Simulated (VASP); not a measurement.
# YGe2Ru2 (I4/mmm) in VASP: single point with r2SCAN

Aim: the single point of YGe2Ru2 with r2SCAN.

All numbers are computed with VASP 6.6.1; they aren't measurements. Logs are shortened: lines on timing, memory, paths and dates and some standing lists are left out, and cuts for length are marked.

### 1 The cell of the first run

It takes space group I4/mmm (No. 139, tetragonal). The conventional cell has a = 4.106 Å, b = 4.106 Å, c = 10.215 Å, α = 90.00°, β = 90.00°, γ = 90.00°. Within 4.2 Å of Y (site symmetry 4/mmm) lie 10 Ge at 3.16 to 3.86 Å and 8 Ru at 3.28 Å and 4 Y at 4.11 Å. Within 3.2 Å of Ge (site symmetry 4mm) lie 4 Ru at 2.43 Å and 1 Ge at 2.49 Å and 4 Y at 3.16 Å. Within 3.3 Å of Ru (site symmetry -4m2) lie 4 Ge at 2.43 Å and 4 Ru at 2.90 Å and 4 Y at 3.28 Å.

### 2 Single point, r2SCAN

Contents of POSCAR:

```
YGe2Ru2
1.0
    0.0000000000      4.1060380000      0.0000000000
    4.1060380000      0.0000000000      0.0000000000
    2.0530190000      2.0530190000     -5.1072790000
Y Ge Ru
1 2 2
Direct
    0.0000000000      0.0000000000      0.0000000000
    0.3780000000      0.3780000000      0.2440000000
    0.6220000000      0.6220000000      0.7560000000
    0.7500000000      0.2500000000      0.5000000000
    0.2500000000      0.7500000000      0.5000000000
```

Contents of INCAR.step1:

```
SYSTEM = YGe2Ru2
ALGO = Normal ; EDIFF = 1E-4
ENCUT = 520 ; GGA = PE
ISMEAR = -5 ; LASPH = .True.
LCHARG = .False. ; LREAL = .False.
LWAVE = .True. ; NBANDS = 42
NELM = 60 ; PREC = Accurate
SIGMA = 0.1
```

Contents of INCAR.step2:

```
SYSTEM = YGe2Ru2
ALGO = Normal ; EDIFF = 1E-7
ENCUT = 520 ; ISIF = 2
ISMEAR = -5 ; ISTART = 1
LASPH = .True. ; LCHARG = .True.
LELF = .True. ; LMIXTAU = .True.
LREAL = .False. ; LVHAR = .True.
LWAVE = .False. ; METAGGA = R2SCAN
NBANDS = 42 ; NELM = 60
PREC = Accurate ; SIGMA = 0.1
```

Contents of KPOINTS:

```
k-points
0
Gamma
  8 8 8
  0 0 0
```

Potentials or basis: VASP PAW PBE potentials, release 64 (Y_sv, Ge_d, Ru_pv).

Command:

```sh
$ cat potpaw_PBE.64/Y_sv/POTCAR potpaw_PBE.64/Ge_d/POTCAR potpaw_PBE.64/Ru_pv/POTCAR > POTCAR
$ cp INCAR.step1 INCAR
$ mpirun -np 1 vasp_std > vasp.out
$ cp INCAR.step2 INCAR
$ mpirun -np 1 vasp_std > vasp.out
```

OUTCAR:

```text
SYSTEM = YGe2Ru2
   EDIFF = 1E-7
   ENCUT = 520
   ISIF = 2
   ISMEAR = -5
   ISTART = 1
   LASPH = .True.
   LREAL = .False.
   METAGGA = R2SCAN
   NELM = 60
   PREC = Accurate

 ion  position               nearest neighbor table
   1  0.000  0.000  0.000-   3 3.16   3 3.16   3 3.16   2 3.16   3 3.16   2 3.16   2 3.16   2 3.16
                             5 3.28   4 3.28   5 3.28   4 3.28   4 3.28   5 3.28   5 3.28   4 3.28
   2  0.378  0.378  0.244-   4 2.43   5 2.43   5 2.43   4 2.43   3 2.49   1 3.16   1 3.16   1 3.16
                             1 3.16
   3  0.622  0.622  0.756-   5 2.43   4 2.43   4 2.43   5 2.43   2 2.49   1 3.16   1 3.16   1 3.16
                             1 3.16
   4  0.750  0.250  0.500-   2 2.43   2 2.43   3 2.43   3 2.43   5 2.90   5 2.90   5 2.90   5 2.90
                             1 3.28   1 3.28   1 3.28   1 3.28
   5  0.250  0.750  0.500-   2 2.43   2 2.43   3 2.43   3 2.43   4 2.90   4 2.90   4 2.90   4 2.90
                             1 3.28   1 3.28   1 3.28   1 3.28

  LATTYP: Found a body centered tetragonal cell.
 ALAT       =     4.1060380000
 C/A-ratio  =     2.4876920282

  Lattice vectors:

 A1 = (  -2.0530190000,   2.0530190000,   5.1072790000)
 A2 = (   2.0530190000,  -2.0530190000,   5.1072790000)
 A3 = (   2.0530190000,   2.0530190000,  -5.1072790000)

Analysis of symmetry for initial positions (statically):
=====================================================================
 Subroutine PRICEL returns:
 Original cell was already a primitive cell.

 Routine SETGRP: Setting up the symmetry group for a
 body centered tetragonal supercell.

 Subroutine GETGRP returns: Found 16 space group operations
 (whereof 16 operations were pure point group operations)
 out of a pool of 16 trial point group operations.

The static configuration has the point symmetry D_4h.

Analysis of symmetry for dynamics (positions and initial velocities):
=====================================================================
 Subroutine PRICEL returns:
 Original cell was already a primitive cell.

 Routine SETGRP: Setting up the symmetry group for a
 body centered tetragonal supercell.

 Subroutine GETGRP returns: Found 16 space group operations
 (whereof 16 operations were pure point group operations)
 out of a pool of 16 trial point group operations.

The dynamic configuration has the point symmetry D_4h.

 Subroutine INISYM returns: Found 16 space group operations
 (whereof 16 operations are pure point group operations),
 and found     1 'primitive' translations

----------------------------------------------------------------------------------------

                                     Primitive cell

  volume of cell :      86.1064

  direct lattice vectors                    reciprocal lattice vectors
     0.000000000  4.106038000  0.000000000     0.000000000  0.243543776  0.097899488
     4.106038000  0.000000000  0.000000000     0.243543776  0.000000000  0.097899488
     2.053019000  2.053019000 -5.107279000     0.000000000  0.000000000 -0.195798976

  length of vectors
     4.106038000  4.106038000  5.874867897     0.262484058  0.262484058  0.195798976

  position of ions in fractional coordinates (direct lattice)
     0.000000000  0.000000000  0.000000000
     0.378000000  0.378000000  0.244000000
     0.622000000  0.622000000  0.756000000
     0.750000000  0.250000000  0.500000000
     0.250000000  0.750000000  0.500000000

  ion indices of the primitive-cell ions
   primitive index   ion index
                 1           1
                 2           2
                 3           3
                 4           4
                 5           5

----------------------------------------------------------------------------------------

 KPOINTS: k-points

Automatic generation of k-mesh.
 Grid dimensions read from file:
 generate k-points for:    8    8    8

 Generating k-lattice:

  Cartesian coordinates                     Fractional coordinates (reciprocal lattice)
     0.000000000  0.030442972  0.012237436     0.125000000  0.000000000  0.000000000
     0.030442972  0.000000000  0.012237436     0.000000000  0.125000000  0.000000000
     0.000000000  0.000000000 -0.024474872     0.000000000  0.000000000  0.125000000

  Length of vectors
     0.032810507  0.032810507  0.024474872

  Shift w.r.t. Gamma in fractional coordinates (k-lattice)
     0.000000000  0.000000000  0.000000000

 TETIRR: Found   1382 inequivalent tetrahedra from     3072

 Subroutine IBZKPT returns following result:
 ===========================================

 Found     59 irreducible k-points:

 Following reciprocal coordinates:
            Coordinates               Weight
  0.000000  0.000000  0.000000      1.000000
  0.125000  0.000000  0.000000      8.000000
  0.250000  0.000000  0.000000      8.000000
  0.375000  0.000000  0.000000      8.000000
  0.500000  0.000000  0.000000      4.000000
  0.125000  0.125000  0.000000      8.000000
[... 16 lines left out ...]
  0.250000  0.000000  0.125000      4.000000
  0.375000  0.000000  0.125000      8.000000
 [... further k-points ...]
   k-points           NKPTS =     59   k-points in BZ     NKDIM =     59   number of bands    NBANDS=     42
   number of dos      NEDOS =    301   number of ions     NIONS =      5
   total plane-waves  NPLWV =  49152
   dimension x,y,z NGX =    32 NGY =   32 NGZ =   48
   dimension x,y,z NGXF=    64 NGYF=   64 NGZF=   96
   ions per type =               1   2   2
   NGX,Y,Z   is equivalent  to a cutoff of  12.96, 12.96, 13.58 a.u.
   NGXF,Y,Z  is equivalent  to a cutoff of  25.91, 25.91, 27.17 a.u.
 SYSTEM =  YGe2Ru2
   PREC   = accura    normal or accurate (medium, high low for compatibility)
   ISTART =      1    job   : 0-new  1-cont  2-samecut
   ICHARG =      0    charge: 1-file 2-atom 10-const
   ISPIN  =      1    spin polarized calculation?
   LNONCOLLINEAR =      F non collinear calculations
   LSORBIT =      F    spin-orbit coupling
   LASPH  =      T    aspherical Exc in radial PAW
   ENCUT  =  520.0 eV  38.22 Ry    6.18 a.u.   7.63  7.63 10.92*2*pi/ulx,y,z
   NELM   =     60;   NELMIN=  2; NELMDL=  0     # of ELM steps
   EDIFF  = 0.1E-06   stopping-criterion for ELM
   LREAL  =      F    real-space projection
   EDIFFG = 0.1E-05   stopping-criterion for IOM
   NSW    =      0    number of steps for IOM
   IBRION =     -1    ionic relax: 0-MD 1-quasi-New 2-CG
   NFREE  =      0    steps in history (QN), initial steepest desc. (CG)
   ISIF   =      2    stress and relaxation
   ISYM   =      2    0-nonsym 1-usesym 2-fastsym
   POTIM  = 0.5000    time-step for ionic-motion
   TEBEG  =    0.0;   TEEND  =   0.0 temperature during run
   PSTRESS=    0.0 pullay stress
   NELECT =      67.0000    total number of electrons
   NUPDOWN=      -1.0000    fix difference up-down
   EMIN   =  10.00;   EMAX   =-10.00  energy-range for DOS
   EFERMI =   0.00;   METHOD = LEGACY
   ISMEAR =    -5;   SIGMA  =   0.10  broadening in eV -4-tet -1-fermi 0-gaus
   EFERMI_NEDOS =   21; number of points for ismear=-14 and -15
   IALGO  =     38    algorithm
   IMIX   =      4    mixing-type and parameters
     AMIX     =   0.40;   BMIX     =  1.00
     AMIX_MAG =   1.60;   BMIX_MAG =  1.00
  volume/ion in A,a.u.               =      17.22       116.21
  Fermi-wavevector in a.u.,A,eV,Ry     =   1.505756  2.845466 30.848504  2.267301
  Thomas-Fermi vector in A             =   2.616563
   LORBIT       =      0    0 simple, 1 ext, 2 COOP (PROOUT), +10 PAW based schemes
   METAGGA = R2SCAN    functional components
   LHFCALC =     F    Hartree Fock is set to
   AEXX    =    0.0000 exact exchange contribution
   IVDW    =     0    specifies the selected vdW correction
   LEPSILON=     F    determine dielectric tensor
   LRPA    =     F    only Hartree local field effects (RPA)
 non-spin polarized calculation
 Fermi weights with tetrahedron method with Bloechl corrections
  energy-cutoff  :      520.00
  volume of cell :       86.11
 maximum number of plane-waves:      2340
   NGX = 15   NGY = 15   NGZ = 21

 number of electron      67.0000001 magnetization

 Free energy of the ion-electron system (eV)
  ---------------------------------------------------
  ext. energy  EPLUGINS =         0.00000000
  ---------------------------------------------------
  free energy    TOTEN  =      -102.28996847 eV

  energy without entropy =     -102.28996847  energy(sigma->0) =     -102.28996847

 E-fermi :   8.0683     XC(G=0): -13.1307

 val. band max:        8.3925385830   @ k =   0.0000   0.0000   0.5000
 cond. band min:       8.0043719409   @ k =  -0.2500   0.2500   0.0000
 fundamental gap:     -0.3881666421
 Fermi energy:         8.0683299123

 k-point     1 :       0.0000    0.0000    0.0000
  band No.  band energies     occupation
      1     -36.1992      2.00000
      2     -35.5423      2.00000
      3     -35.5423      2.00000
      4     -35.3811      2.00000
      5     -35.3150      2.00000
      6     -35.2766      2.00000
[... 34 lines left out ...]
     41      12.3486      0.00000
     42      14.2499      0.00000

 k-point     2 :       0.1250    0.0000    0.0000
  band No.  band energies     occupation
      1     -36.1990      2.00000
      2     -35.5332      2.00000
      3     -35.5323      2.00000
      4     -35.3782      2.00000
      5     -35.3174      2.00000
      6     -35.2877      2.00000
[... 34 lines left out ...]
     41      13.2428      0.00000
     42      13.5338      0.00000

 k-point     3 :       0.2500    0.0000    0.0000
  band No.  band energies     occupation
      1     -36.1986      2.00000
      2     -35.5070      2.00000
      3     -35.5039      2.00000
      4     -35.3700      2.00000
      5     -35.3245      2.00000
      6     -35.3183      2.00000
[... 897 lines left out ...]
      4     -35.3709      2.00000
      5     -35.3246      2.00000
      6     -35.3182      2.00000
[... 34 lines left out ...]
     41      13.7470      0.00000
     42      14.1886      0.00000

 k-point    24 :       0.3750    0.0000    0.1250
  band No.  band energies     occupation
      1     -36.1973      2.00000
      2     -35.4667      2.00000
      3     -35.4611      2.00000
      4     -35.3644      2.00000
      5     -35.3595      2.00000
      6     -35.3595      2.00000
[... 34 lines left out ...]
     41      13.8763      0.00000
     42      14.1548      0.00000

 [... further k-points ...]

------------------------ aborting loop because EDIFF is reached ----------------------------------------

  FORCE on cell =-STRESS in cart. coord.  units (eV):
  Direction    XX          YY          ZZ          XY          YZ          ZX
  --------------------------------------------------------------------------------------
  -------------------------------------------------------------------------------------
  Total        2.4399054      2.4399054     -0.9079612      0.0000000      0.0000000      0.0000000
  in kB       45.3991858     45.3991858    -16.8943845      0.0000000      0.0000000      0.0000000
  external PRESSURE =      24.6346624 kB  Pullay stress =       0.0000000 kB

 VOLUME and BASIS-vectors are now :
 -----------------------------------------------------------------------------
  energy-cutoff  :      520.00
  volume of cell :       86.11
      direct lattice vectors                 reciprocal lattice vectors
     0.000000000  4.106038000  0.000000000     0.000000000  0.243543776  0.097899488
     4.106038000  0.000000000  0.000000000     0.243543776  0.000000000  0.097899488
     2.053019000  2.053019000 -5.107279000     0.000000000  0.000000000 -0.195798976

 POSITION                                       TOTAL-FORCE (eV/Angst)
 -----------------------------------------------------------------------------------
      0.00000      0.00000      0.00000        -0.000000     -0.000000     -0.000000
      2.05302      2.05302     -1.24618        -0.000000     -0.000000     -0.781549
      4.10604      4.10604     -3.86110         0.000000      0.000000      0.781549
      2.05302      4.10604     -2.55364        -0.000000      0.000000     -0.000000
      4.10604      2.05302     -2.55364         0.000000     -0.000000     -0.000000
 -----------------------------------------------------------------------------------
    total drift:                                0.000000     -0.000000     -0.000000

  FREE ENERGIE OF THE ION-ELECTRON SYSTEM (eV)
  ---------------------------------------------------
  free  energy   TOTEN  =      -102.2899684728 eV

  energy  without entropy=     -102.2899684728  energy(sigma->0) =     -102.28996847
```

Run time: 13 min. Hardware: 1 thread of Intel Xeon Platinum 8124M at 3.00GHz (Skylake/Cascade Lake), shared host; peak memory 0.39 GiB.

What came out:

```yaml
Free_energy: -102.2900 eV
Pressure: 2.5 GPa
Largest_force: 0.782 eV/Å
Band_gap_on_the_k_mesh: zero (an odd number of electrons rules out a gap without spin polarisation)
```

Forces on the atoms (eV/Å):
```
Y    0.000  0.000  0.000
Ge   0.000  0.000 -0.782
Ge   0.000  0.000  0.782
Ru   0.000  0.000  0.000
Ru   0.000  0.000  0.000
```

Caveat: the stress differs along the axes, from -2 to 5 GPa; the PAW data sets were made with another functional, which shifts forces and pressure a little; tetrahedron occupations give inexact forces and stress in metals.
